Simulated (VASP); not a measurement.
Output of a VASP run:

OSZICAR:
```
       N       E                     dE             d eps       ncg     rms          rms(c)
DAV:   1     0.144128352789E+03    0.14413E+03   -0.10404E+04   448   0.147E+03
DAV:   2     0.101803498709E+01   -0.14311E+03   -0.14011E+03   496   0.366E+02
DAV:   3    -0.100651135426E+02   -0.11083E+02   -0.11038E+02   550   0.985E+01
DAV:   4    -0.102623066014E+02   -0.19719E+00   -0.19699E+00   550   0.147E+01
DAV:   5    -0.102667036023E+02   -0.43970E-02   -0.43969E-02   578   0.208E+00    0.423E+00
DAV:   6    -0.943322961212E+01    0.83347E+00   -0.17733E+00   518   0.613E+00    0.368E+00
DAV:   7    -0.938240212205E+01    0.50827E-01   -0.29276E-01   502   0.285E+00    0.235E+00
DAV:   8    -0.940427531777E+01   -0.21873E-01   -0.28468E-02   472   0.156E+00    0.585E-01
DAV:   9    -0.940516485813E+01   -0.88954E-03   -0.18863E-03   574   0.380E-01    0.300E-01
DAV:  10    -0.940880189270E+01   -0.36370E-02   -0.53877E-03   448   0.434E-01    0.634E-02
DAV:  11    -0.940912342537E+01   -0.32153E-03   -0.72787E-04   466   0.172E-01    0.445E-02
DAV:  12    -0.940915340806E+01   -0.29983E-04   -0.94706E-05   484   0.564E-02    0.265E-02
DAV:  13    -0.940915083202E+01    0.25760E-05   -0.24037E-05   466   0.286E-02    0.176E-02
DAV:  14    -0.940915297930E+01   -0.21473E-05   -0.76022E-06   448   0.119E-02    0.580E-03
DAV:  15    -0.940915325430E+01   -0.27500E-06   -0.72199E-07   520   0.381E-03    0.108E-03
DAV:  16    -0.940915326372E+01   -0.94196E-08   -0.26635E-08   404   0.113E-03
   1 F= -.94091533E+01 E0= -.94091533E+01  d E =-.145141E-13
```

**OUTCAR**
```
------------------------ aborting loop because EDIFF is reached ----------------------------------------
  FORCE on cell =-STRESS in cart. coord.  units (eV):
  Direction    XX          YY          ZZ          XY          YZ          ZX
  --------------------------------------------------------------------------------------
  Total        0.7793936      0.7793936      0.7793936      0.0000000     -0.0000000      0.0000000
  in kB       17.8404240     17.8404240     17.8404240      0.0000000     -0.0000000      0.0000000
  external PRESSURE =      17.8404240 kB  Pullay stress =       0.0000000 kB
  volume of cell :       69.99
      direct lattice vectors                 reciprocal lattice vectors
     0.000000000  3.270976472  3.270976472    -0.152859553  0.152859553  0.152859553
     3.270976472  0.000000000  3.270976472     0.152859553 -0.152859553  0.152859553
     3.270976472  3.270976472  0.000000000     0.152859553  0.152859553 -0.152859553
 POSITION                                       TOTAL-FORCE (eV/Angst)
 -----------------------------------------------------------------------------------
      1.63549      1.63549      1.63549        -0.000000      0.000000     -0.000000
      4.90646      4.90646      4.90646         0.000000     -0.000000      0.000000
      0.00000      0.00000      0.00000        -0.000000     -0.000000     -0.000000
 -----------------------------------------------------------------------------------
    total drift:                                0.000000      0.000000      0.000000
  FREE ENERGIE OF THE ION-ELECTRON SYSTEM (eV)
  ---------------------------------------------------
  free  energy   TOTEN  =        -9.4091532637 eV

  energy  without entropy=       -9.4091532637  energy(sigma->0) =       -9.40915326
```
(Selected blocks of OUTCAR.)

### POSCAR
```
Na2S
1
    0.0000000000     3.2709764722     3.2709764722
    3.2709764722     0.0000000000     3.2709764722
    3.2709764722     3.2709764722     0.0000000000
Na S
2 1
Direct
  0.2500000000   0.2500000000   0.2500000000
  0.7500000000   0.7500000000   0.7500000000
  0.0000000000   0.0000000000   0.0000000000
```

Question: Write an INCAR and KPOINTS that could have produced this output.

Answer: Several could match; the one computed here: the input of the run itself, RPBE GGA, plane waves, VASP's PBE PAW potentials (set 64).

KPOINTS:
```
Regular mesh
0
G
 6 6 6
```

### INCAR
```
ALGO  =  Normal
EDIFF  =  1E-7
ENCUT  =  520
GGA  =  RP
ISIF  =  2
ISMEAR  =  0
LASPH  =  .True.
LCHARG  =  .False.
LREAL  =  .False.
LWAVE  =  .False.
NELM  =  100
PREC  =  Accurate
SIGMA  =  0.05
SYSTEM  =  Na2S
```

POTCAR, in this order: Na_pv S (PBE.64 set). Program: vasp_std.

The compound is Na2S in the antifluorite structure. This cell is one point of a volume scan, at 0.94 of the reference volume.
